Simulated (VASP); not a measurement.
# 1T-PbI2 monolayer and its bilayer

Aim: relax 1T-PbI2 monolayer, place its levels against the vacuum, then find how two sheets stack and bind.

Main program and level: VASP 6.6.1; optB86b-vdW; plane waves and PAW (Pb, I), in the first sound run; inputs show where later runs differ.

## Step 1: Starting point

The cell holds 3 atoms: 1 Pb and 2 I. Cell: a = 4.660 Å, b = 4.660 Å, c = 22.000 Å, α = 90.0°, β = 90.0°, γ = 120.0°. Vacuum lies along c.

Structure file:

```xyz
3
Lattice="4.6600 0.0000 0.0000 -2.3300 4.0357 0.0000 0.0000 0.0000 22.0000" Properties=species:S:1:pos:R:3
Pb    0.0000    0.0000   11.0000
I     0.0000    2.6905    9.2000
I     2.3300    1.3452   12.8000
```

## Step 2: Relaxing the monolayer

The sheet's cell relaxes in its plane with the atoms, while the vacuum is kept.

INCAR

```
SYSTEM = PbI2
PREC = Normal
ENCUT = 350
EDIFF = 1E-06
NELM = 120
ISMEAR = 0
SIGMA = 0.03
LREAL = .FALSE.
ALGO = Normal
GGA = MK
AGGAC = 0
LUSE_VDW = .TRUE.
PARAM1 = 0.1234
PARAM2 = 1
LASPH = .TRUE.
NBANDS = 15
LORBIT = 11
LWAVE = .FALSE.
LCHARG = .FALSE.
KPAR = 4
IBRION = 2
NSW = 50
ISIF = 3
EDIFFG = -0.015
POTIM = 0.4
IDIPOL = 3
LDIPOL = .TRUE.
DIPOL = 0.5 0.5 0.5
LATTICE_CONSTRAINTS = .TRUE. .TRUE. .FALSE.
```

POSCAR

```
PbI2
1.0
    4.6600000000      0.0000000000      0.0000000000
   -2.3300000000      4.0356783816      0.0000000000
    0.0000000000      0.0000000000     22.0000000000
Pb I
1 2
Direct
    0.0000000000      0.0000000000      0.5000000000
    0.3333333333      0.6666666667      0.4181818182
    0.6666666667      0.3333333333      0.5818181818
```

KPOINTS

```
Automatic mesh
0
Gamma
9 9 1
0 0 0
```

PAW data sets: Pb and I (PBE family, release 64).

Command:

```console
$ mpirun -np 4 vasp_std
```

Log:

```text
[banner, memory and clock lines left out]
running    4 mpi-ranks, on    1 nodes
 distrk:  each k-point on    1 cores,    4 groups
 distr:  one band on    1 cores,    1 groups

 POSCAR found type information on POSCAR PbI
 POSCAR found :  2 types and       3 ions
|                                                                             |
|               ----> ADVICE to this user running VASP <----                  |
|                                                                             |
|     You have switched on vdW-DFT.                                           |
|     This routine was written and supplied by Jiri Klimes. We recommend      |
|     that you carefully read and cite the following publications:            |
|       J. Klimes, D.R. Bowler, A. Michelides                                 |
|          J. Phys.: Cond Matt. 22 022201 (2010)                              |
|       J. Klimes, D.R. Bowler, A. Michelides                                 |
|          Phys. Rev. B. 83, 195131 (2011)                                    |
|     and references therein.                                                 |
|                                                                             |

|                                                                             |
|               ----> ADVICE to this user running VASP <----                  |
|                                                                             |
|     You enforced a specific xc type in the INCAR file but a different       |
|     [... a line on the potential file left out ...]
|     I HOPE YOU KNOW WHAT YOU ARE DOING!                                     |
|                                                                             |

 LDA part: xc-table for (Slater+PW92), standard interpolation
 POSCAR, INCAR and KPOINTS ok, starting setup
 FFT: planning ... GRIDC
 FFT: planning ... GRID_SOFT
 FFT: planning ... GRID
 WAVECAR not read
 entering main loop
       N       E                     dE             d eps       ncg     rms          rms(c)
DAV:   1     0.114733085303E+03    0.11473E+03   -0.40789E+03   360   0.585E+02
DAV:   2     0.129124003284E+02   -0.10182E+03   -0.96822E+02   590   0.111E+02
DAV:   3    -0.165204215364E+01   -0.14564E+02   -0.14466E+02   409   0.537E+01
DAV:   4    -0.207621257806E+01   -0.42417E+00   -0.42378E+00   453   0.117E+01
DAV:   5    -0.208737926908E+01   -0.11167E-01   -0.11167E-01   492   0.220E+00    0.798E+00
DAV:   6    -0.188954624275E+01    0.19783E+00   -0.23560E-01   444   0.260E+00    0.503E+00
DAV:   7    -0.189830689792E+01   -0.87607E-02   -0.25621E-01   451   0.240E+00    0.148E+00
DAV:   8    -0.189100935007E+01    0.72975E-02   -0.25077E-02   430   0.860E-01    0.126E+00
DAV:   9    -0.188853585030E+01    0.24735E-02   -0.52156E-03   479   0.327E-01    0.288E-01
DAV:  10    -0.188771451765E+01    0.82133E-03   -0.28811E-03   451   0.268E-01    0.171E-01
DAV:  11    -0.188786688491E+01   -0.15237E-03   -0.38045E-04   479   0.103E-01    0.129E-01
DAV:  12    -0.188806022405E+01   -0.19334E-03   -0.45113E-05   444   0.365E-02    0.678E-02
DAV:  13    -0.188823022468E+01   -0.17000E-03   -0.43896E-05   465   0.323E-02    0.683E-02
DAV:  14    -0.188825366375E+01   -0.23439E-04   -0.26741E-06   464   0.817E-03    0.609E-03
DAV:  15    -0.188842316311E+01   -0.16950E-03   -0.42484E-05   444   0.244E-02    0.224E-02
DAV:  16    -0.188854039682E+01   -0.11723E-03   -0.34364E-05   437   0.202E-02    0.334E-03
DAV:  17    -0.188857075442E+01   -0.30358E-04   -0.48270E-06   458   0.772E-03    0.106E-02
DAV:  18    -0.188858910097E+01   -0.18347E-04   -0.30095E-06   416   0.608E-03    0.818E-03
DAV:  19    -0.188859611877E+01   -0.70178E-05   -0.87832E-07   388   0.352E-03    0.261E-03
DAV:  20    -0.188859917277E+01   -0.30540E-05   -0.31458E-07   320   0.219E-03    0.137E-03
DAV:  21    -0.188860172636E+01   -0.25536E-05   -0.28750E-07   343   0.190E-03    0.538E-04
DAV:  22    -0.188860290130E+01   -0.11749E-05   -0.13287E-07   313   0.141E-03    0.234E-04
DAV:  23    -0.188860354810E+01   -0.64680E-06   -0.81939E-08   299   0.103E-03
   1 F= -.18886035E+01 E0= -.18886035E+01  d E =-.188860E+01
 curvature:   0.00 expect dE= 0.000E+00 dE for cont linesearch  0.000E+00
 trial: gam= 0.00000 g(F)=  0.132E-02 g(S)=  0.166E-02 ort = 0.000E+00 (trialstep = 0.100E+01)
 search vector abs. value=  0.298E-02
 bond charge predicted
       N       E                     dE             d eps       ncg     rms          rms(c)
DAV:   1    -0.189469020828E+01   -0.60873E-02   -0.10844E-01   381   0.151E+00    0.303E-01
DAV:   2    -0.189197695407E+01    0.27133E-02   -0.53298E-03   444   0.409E-01    0.135E-01
DAV:   3    -0.189142091721E+01    0.55604E-03   -0.13501E-03   395   0.165E-01    0.605E-02
DAV:   4    -0.189135522478E+01    0.65692E-04   -0.71841E-05   519   0.473E-02    0.657E-02
DAV:   5    -0.189131579489E+01    0.39430E-04   -0.57469E-05   430   0.344E-02    0.299E-02
DAV:   6    -0.189131422331E+01    0.15716E-05   -0.64777E-06   468   0.128E-02    0.278E-02
DAV:   7    -0.189131540341E+01   -0.11801E-05   -0.78332E-07   327   0.571E-03    0.188E-02
DAV:   8    -0.189131345583E+01    0.19476E-05   -0.30423E-06   430   0.996E-03    0.956E-03
DAV:   9    -0.189131358030E+01   -0.12446E-06   -0.42932E-07   404   0.340E-03
   2 F= -.18913136E+01 E0= -.18913136E+01  d E =-.271003E-02
[... from here on, the cycles between the ionic steps are left out ...]
   3 F= -.18961317E+01 E0= -.18961317E+01  d E =-.752814E-02
   4 F= -.18966442E+01 E0= -.18966442E+01  d E =-.804068E-02
   5 F= -.18984048E+01 E0= -.18984048E+01  d E =-.176059E-02
   6 F= -.19029820E+01 E0= -.19029820E+01  d E =-.633778E-02
   7 F= -.19090032E+01 E0= -.19090032E+01  d E =-.123590E-01
   8 F= -.19084651E+01 E0= -.19084651E+01  d E =-.118208E-01
   9 F= -.19109246E+01 E0= -.19109246E+01  d E =-.142803E-01
 curvature:  -4.85 expect dE=-0.351E-03 dE for cont linesearch -0.222E-05
 ZBRENT: interpolating
 opt :   4.6600  next Energy=    -1.910928 (dE=-0.143E-01)
 bond charge predicted
       N       E                     dE             d eps       ncg     rms          rms(c)
DAV:   1    -0.191092849870E+01   -0.44547E-05   -0.47479E-03   360   0.327E-01    0.233E-02
DAV:   2    -0.191093120023E+01   -0.27015E-05   -0.18408E-04   367   0.775E-02    0.166E-02
DAV:   3    -0.191092883049E+01    0.23697E-05   -0.50055E-06   423   0.136E-02    0.102E-02
DAV:   4    -0.191092780910E+01    0.10214E-05   -0.20146E-06   348   0.677E-03    0.396E-03
DAV:   5    -0.191092821009E+01   -0.40099E-06   -0.11707E-06   334   0.543E-03
  10 F= -.19109282E+01 E0= -.19109282E+01  d E =-.142840E-01
 curvature:  -7.07 expect dE=-0.357E-03 dE for cont linesearch -0.170E-06
 trial: gam=-0.06506 g(F)=  0.228E-05 g(S)=  0.481E-04 ort =-0.213E-04 (trialstep = 0.117E+01)
 search vector abs. value=  0.133E-03
 reached required accuracy - stopping structural energy minimisation
```

Run time: 6.6 min. Hardware: 4 MPI ranks of AMD EPYC 9R45, shared host; peak memory 2.3 GiB.

The logs omit lines about the potential files and the build; timing stands in the text.

From OUTCAR (step 2):

```text
ion  position               nearest neighbor table
   1  0.000  0.000  0.500-   2 3.24   3 3.24   2 3.24   3 3.24   3 3.24   2 3.24
   2  0.333  0.667  0.418-   1 3.24   1 3.24   1 3.24
   3  0.667  0.333  0.582-   1 3.24   1 3.24   1 3.24

  LATTYP: Found a hexagonal cell.
 ALAT       =     4.6600000000
 C/A-ratio  =     4.7210300429

 Subroutine GETGRP returns: Found 12 space group operations
 (whereof 12 operations were pure point group operations)

The static configuration has the point symmetry D_3d.

 Found     12 irreducible k-points:

   k-points           NKPTS =     12   k-points in BZ     NKDIM =     12   number of bands    NBANDS=     15

   dimension x,y,z NGX =    24 NGY =   24 NGZ =  108
   dimension x,y,z NGXF=    48 NGYF=   48 NGZF=  216

   ENCUT  =  350.0 eV  25.72 Ry    5.07 a.u.   7.11  7.11 33.56*2*pi/ulx,y,z

   NELECT =      18.0000    total number of electrons

 k-points in reciprocal lattice and weights: Automatic mesh
   0.00000000  0.00000000  0.00000000       0.012
   0.11111111 -0.00000000  0.00000000       0.074
   0.22222222 -0.00000000  0.00000000       0.074
   0.33333333 -0.00000000  0.00000000       0.074
   0.44444444 -0.00000000  0.00000000       0.074
   0.11111111  0.11111111  0.00000000       0.074
   0.22222222  0.11111111  0.00000000       0.148
   0.33333333  0.11111111  0.00000000       0.148
   0.44444444  0.11111111  0.00000000       0.074
   0.22222222  0.22222222  0.00000000       0.074
   0.33333333  0.22222222  0.00000000       0.148
   0.33333333  0.33333333  0.00000000       0.025

 dipolmoment           0.000000      0.000000     -0.000000 electrons x Angstroem

 average (electrostatic) potential at core
       1 -50.4860       2 -98.4097       3 -98.4097

 E-fermi :  -3.6336

 k-point     1 :       0.0000    0.0000    0.0000
  band No.  band energies     occupation
    ...
      5      -4.5193      2.00000
      6      -4.5193      2.00000
      7      -4.2885      2.00000
      8      -4.2885      2.00000
      9      -4.1532      2.00000
     10      -1.1965      0.00000
     11      -0.2969      0.00000
     12      -0.2969      0.00000
     13       1.5170      0.00000
     14       1.6924      0.00000
    ...

 k-point     2 :       0.1111   -0.0000    0.0000
  band No.  band energies     occupation
    ...
      5      -4.9531      2.00000
      6      -4.6780      2.00000
      7      -4.5940      2.00000
      8      -4.2722      2.00000
      9      -3.8485      2.00000
     10      -0.8599      0.00000
     11      -0.3710      0.00000
     12      -0.1871      0.00000
     13       1.7265      0.00000
     14       1.7711      0.00000
    ...

 k-point     3 :       0.2222   -0.0000    0.0000
  band No.  band energies     occupation
    ...
      5      -5.2082      2.00000
      6      -4.9683      2.00000
      7      -4.7875      2.00000
      8      -4.3143      2.00000
      9      -3.8554      2.00000
     10      -0.6964      0.00000
     11       0.0292      0.00000
     12       0.0831      0.00000
     13       1.9518      0.00000
     14       2.1685      0.00000
    ...

Total vdW correction in eV:      5.5086695

  Total        0.0432474      0.0432474     -0.0017737      0.0000000      0.0000000      0.0000000
  in kB        0.1777894      0.1777894     -0.0072915      0.0000000      0.0000000      0.0000000
  external PRESSURE =       0.1160958 kB  Pullay stress =       0.0000000 kB

  energy-cutoff  :      350.00
  volume of cell :      389.73
      direct lattice vectors                 reciprocal lattice vectors
     4.522780788 -0.000000000  0.000000000     0.221102911  0.127653825  0.000000000
    -2.261390394  3.916843058  0.000000000     0.000000000  0.255307651  0.000000000
     0.000000000  0.000000000 22.000000000     0.000000000  0.000000000  0.045454545

 POSITION                                       TOTAL-FORCE (eV/Angst)
 -----------------------------------------------------------------------------------
      4.52278     -0.00000     11.00000         0.000000      0.000000      0.000000
     -0.00000      2.61123      9.08616         0.000000      0.000000     -0.005437
      2.26139      1.30561     12.91384        -0.000000     -0.000000      0.005437
 -----------------------------------------------------------------------------------
    total drift:                                0.000000     -0.000000     -0.000000

  FREE ENERGIE OF THE ION-ELECTRON SYSTEM (eV)
  ---------------------------------------------------
  free  energy   TOTEN  =        -1.9109282101 eV

  energy  without entropy=       -1.9109282101  energy(sigma->0) =       -1.91092821

Total vdW correction in eV:      5.5087384

 reached required accuracy - stopping structural energy minimisation

 vacuum level on the upper side and lower side of the slab         2.336         2.336

 total charge
# of ion       s       p       d       tot
------------------------------------------
    1        1.821   0.907   0.105   2.833
    2        1.516   2.761   0.010   4.287
    3        1.516   2.761   0.010   4.287
--------------------------------------------------
tot          4.854   6.429   0.124  11.407

[... 3 further parts left out ...]
```

The gap is read on the k-mesh alone, so it is an upper bound where the band edges lie off the mesh. The PAW data sets were made with PBE, which is usual practice but a small mismatch for other functionals. The data set Pb keeps the semicore shell frozen, which is cheaper and a little less accurate. The run keeps the 12 symmetry operations of its start, so it cannot find a distortion of lower symmetry.

Relaxation path:

| step | energy less that of the first step (eV) | largest force (eV/Å) | pressure (GPa) | volume (Å³) |
| --- | --- | --- | --- | --- |
| 1 | 0.0000 | 0.1306 | -0.01 | 413.74 |
| 2 | -0.0027 | 0.1451 | 0.03 | 411.04 |
| 3 | -0.0075 | 0.1895 | 0.14 | 402.99 |
| 4 | -0.0080 | 0.2107 | 0.19 | 399.29 |
| 5 | -0.0098 | 0.1976 | 0.17 | 398.68 |
| 6 | -0.0144 | 0.1590 | 0.13 | 396.86 |
| 7 | -0.0204 | 0.0805 | 0.08 | 393.23 |
| 8 | -0.0199 | 0.0785 | -0.06 | 386.02 |
| 9 | -0.0223 | 0.0095 | 0.02 | 389.92 |
| 10 | -0.0223 | 0.0054 | 0.01 | 389.73 |

| cell as run | before | after | change |
| --- | --- | --- | --- |
| a (Å) | 4.660 | 4.523 | -2.9 % |
| b (Å) | 4.660 | 4.523 | -2.9 % |

The atoms that moved most (Å, along periodic axes as changes of fractional coordinates times the final cell, across vacuum about the mean position):

| atom | dx | dy | dz | length |
| --- | --- | --- | --- | --- |
| I3 | 0.000 | 0.000 | 0.114 | 0.114 |
| I2 | 0.000 | 0.000 | -0.114 | 0.114 |

Final coordinates:

```
Pb I
1.0
     4.52278    0.00000    0.00000
    -2.26139    3.91684    0.00000
     0.00000    0.00000   22.00000
Pb I
1 2
Cartesian
  0.0000 0.0000 11.0000
  0.0000 2.6112 9.0862
  2.2614 1.3056 12.9138
```

Numbers from this step:

```yaml
electronic_cycles: 91
electrons: 18
free_energy_toten: -1.911 eV
fermi_energy: -3.634 eV
metallic: no
dipole_moment: 0, 0, 0 e·Å
gap_on_the_k_mesh: 2.576 eV
least_direct_gap_on_the_k_mesh: 2.957 eV
```

The run ended after 10 ionic steps, 0.022 eV below its first step, once forces and stress met EDIFFG = -0.015.

(Continued in part 2 of 6.)

[Lines on the potential files, build, host, timing and source positions are cut from VASP's logs without a mark.]

[Logs are printed without paths, hosts, clocks, repeated set-up lines and the standing remarks that a program may print on its own settings, such as how far it seeks lower states.]

[Hosts, paths, dates, database ids (printed as entryN), source tags and the programs' standing remarks are cut or masked in the printed files.]

[Runs that stopped without an error message from VASP are left out.]

[In band tables of VASP the shares of atoms and orbitals are scaled to a sum of 1 inside the atoms' spheres.]
